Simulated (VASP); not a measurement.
Output of a VASP run:

File OUTCAR:
```


 HEAD OF MICROSCOPIC STATIC DIELECTRIC TENSOR (INDEPENDENT PARTICLE, excluding Hartree and local field effects)
 ------------------------------------------------------
          12.924486    -0.000002    -0.000000
          -0.000002    12.924491     0.000000
           0.000000     0.000000     6.199257
 ------------------------------------------------------

 MACROSCOPIC STATIC DIELECTRIC TENSOR (including local field effects in DFT)
 ------------------------------------------------------
          12.160675    -0.000002     0.000000
          -0.000002    12.160680     0.000000
           0.000000     0.000000     1.536892
 ------------------------------------------------------

 PIEZOELECTRIC TENSOR (including local field effects)  for field in x, y, z        (e  Angst)
          XX          YY          ZZ          XY          YZ          ZX
  --------------------------------------------------------------------------------
  x     0.00000     0.00000     0.00000     0.00000     0.00000     0.00000
  y     0.00000     0.00000     0.00000     0.00000     0.00000     0.00000
  z     0.00000     0.00000     0.00000     0.00000     0.00000     0.00000

 PIEZOELECTRIC TENSOR (including local field effects)  for field in x, y, z        (C/m^2)
          XX          YY          ZZ          XY          YZ          ZX
  --------------------------------------------------------------------------------
  x     0.00000     0.00000     0.00000     0.00000     0.00000     0.00000
  y     0.00000     0.00000     0.00000     0.00000     0.00000     0.00000
  z     0.00000     0.00000     0.00000     0.00000     0.00000     0.00000

 BORN EFFECTIVE CHARGES (including local field effects) (in |e|, cummulative output)
 ---------------------------------------------------------------------------------
 ion    1
    1     0.55125    -0.00000     0.00000
    2    -0.00000     0.55125     0.00000
    3     0.00000     0.00000     0.05120
 ion    2
    1    -0.27563     0.00000     0.00000
    2     0.00000    -0.27563     0.00000
    3    -0.00000     0.00000    -0.02560
 ion    3
    1    -0.27563     0.00000     0.00000
    2     0.00000    -0.27563     0.00000
    3     0.00000     0.00000    -0.02560

   1 f  =    3.845864 THz    24.164279 2PiTHz  128.284231 cm-1    15.905210 meV

   2 f  =    3.845863 THz    24.164273 2PiTHz  128.284198 cm-1    15.905206 meV

   3 f  =    3.836993 THz    24.108538 2PiTHz  127.988309 cm-1    15.868521 meV

   4 f  =    3.107195 THz    19.523085 2PiTHz  103.644882 cm-1    12.850322 meV

   5 f  =    2.418070 THz    15.193180 2PiTHz   80.658123 cm-1    10.000328 meV

   6 f  =    2.418069 THz    15.193176 2PiTHz   80.658102 cm-1    10.000326 meV

   7 f/i=    0.002131 THz     0.013392 2PiTHz    0.071096 cm-1     0.008815 meV

   8 f/i=    0.002131 THz     0.013392 2PiTHz    0.071096 cm-1     0.008815 meV

   9 f/i=    0.003134 THz     0.019692 2PiTHz    0.104539 cm-1     0.012961 meV

 MACROSCOPIC STATIC DIELECTRIC TENSOR IONIC CONTRIBUTION
 ------------------------------------------------------
           0.034131    -0.000000    -0.000000
          -0.000000     0.034131    -0.000000
          -0.000000    -0.000000     0.000296
 ------------------------------------------------------

...
```
(Selected blocks of OUTCAR.)

### POSCAR
```
Te2Pt
1
    4.0135650000     0.0000000000     0.0000000000
   -2.0067830000     3.4758500000     0.0000000000
    0.0000000000     0.0000000000    17.2632730000
Pt Te
1 2
Direct
  0.0000000000   0.0000000000   0.5000000000
  0.3333330000   0.6666670000   0.5945150000
  0.6666670000   0.3333330000   0.4054850000
```

Write an INCAR and KPOINTS that could have produced this output.

One answer among several that fit: the input of the run itself, PBE GGA, plane waves, VASP's PBE PAW potentials (set 64).

INCAR:
```
ALGO = Normal
EDIFF = 1E-8
ENCUT = 300
GGA = PE
IBRION = 8
ISIF = 2
ISMEAR = -1
LASPH = .TRUE.
LCHARG = .FALSE.
LEPSILON = .TRUE.
LMAXMIX = 6
LREAL = .FALSE.
LWAVE = .FALSE.
NELM = 100
NSW = 1
PREC = Accurate
SIGMA = 0.1
SYSTEM = Te2Pt
```

KPOINTS:
```
Automatic mesh
0
Gamma
8 8 1
0 0 0
```

POTCAR, in this order: Pt Te (PBE.64 set). Program: vasp_std.

The cell holds a wide vacuum, so values per volume refer to the whole cell. The dielectric response may not be converged in the k-mesh; for small gaps it tends to come out too large.

The cell is a sheet with vacuum, built from a generated structure.
